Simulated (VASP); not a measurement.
VASP runs on Nb₃Ga (space group Pm-3n) share one base input (PBEsol GGA, plane waves, VASP's PBE PAW potentials (set 64)) and change the settings named in each case.

File POSCAR:
```
Nb3Ga
1
    5.1887870000     0.0000000000     0.0000000000
    0.0000000000     5.1887870000     0.0000000000
    0.0000000000     0.0000000000     5.1887870000
Nb Ga
6 2
Direct
  0.2500000000   0.0000000000   0.5000000000
  0.5000000000   0.7500000000   0.0000000000
  0.7500000000   0.0000000000   0.5000000000
  0.5000000000   0.2500000000   0.0000000000
  0.0000000000   0.5000000000   0.7500000000
  0.0000000000   0.5000000000   0.2500000000
  0.0000000000   0.0000000000   0.0000000000
  0.5000000000   0.5000000000   0.5000000000
```

KPOINTS:
```
Automatic
0
Gamma
 5 5 5
0 0 0
```

**INCAR**
```
# general
SYSTEM  = Nb3Ga
PREC    = Accurate
ENCUT   = 300
LREAL   = F
LASPH   = T

# electronic loop
EDIFF   = 1E-6   # SCF stop (eV)
NELM    = 100   # most electronic steps
ALGO    = Normal   # blocked Davidson
LMAXMIX = 4

# smearing
ISMEAR  = -1   # Fermi-Dirac
SIGMA   = 0.1   # width (eV)

# functional
GGA     = PS

# ions
ISIF    = 2   # forces and stress, cell fixed

# output
LWAVE   = F
LCHARG  = F
```

POTCAR, in this order: Nb_sv Ga_d (PBE.64 set). Program: vasp_std.

```
change                                                                                                                                                                                      E(σ→0) (eV/atom)  pressure (GPa)    −TS (eV)
------------------------------------------------------------------------------------------------------------------------------------------------------------------------------------------  ----------------  --------------  ----------
base run                                                                                                                                                                                             -9.2362           -6.94     -0.3739
GGA removed, POTCAR Nb_sv Ga_d (LDA.64 set)                                                                                                                                                          -9.5111      (withheld)     -0.3745
GGA_COMPAT = .FALSE., LNONCOLLINEAR = .TRUE., LSORBIT = .TRUE., MAGMOM = 0.0 0.0 0.0 0.0 0.0 0.0 0.0 0.0 0.0 0.0 0.0 0.0 0.0 0.0 0.0 0.0 0.0 0.0 0.0 0.0 0.0 0.0 0.0 0.0, program vasp_ncl           -9.3030           -6.94     -0.3727
KPOINTS 4×4×4 Γ-centred mesh                                                                                                                                                                         -9.2420           -7.55     -0.3676
```

Problem. One entry is withheld; supply it.

Solution. 
- GGA removed, POTCAR Nb_sv Ga_d (LDA.64 set), pressure (GPa): -10.58

Energies of different potentials or functionals have different zeros.  At 300 eV the pressure can carry a Pulay error. The functional and spin–orbit coupling move −TS by less than the change of k-mesh does, so those shifts are not resolved.

Left out are runs that ran out of time, are held back, or changed the cell or the kind of run, fixed moments of cells without a moment, rows past the twelfth, gaps on odd meshes, pressures of charged cells and columns that move by less than the noise.

The structure comes from a measured Nb3Ga entry of the Crystallography Open Database, whose conditions weren't checked. The cell was not relaxed at this level, its lattice was scaled by up to 2.5 %.
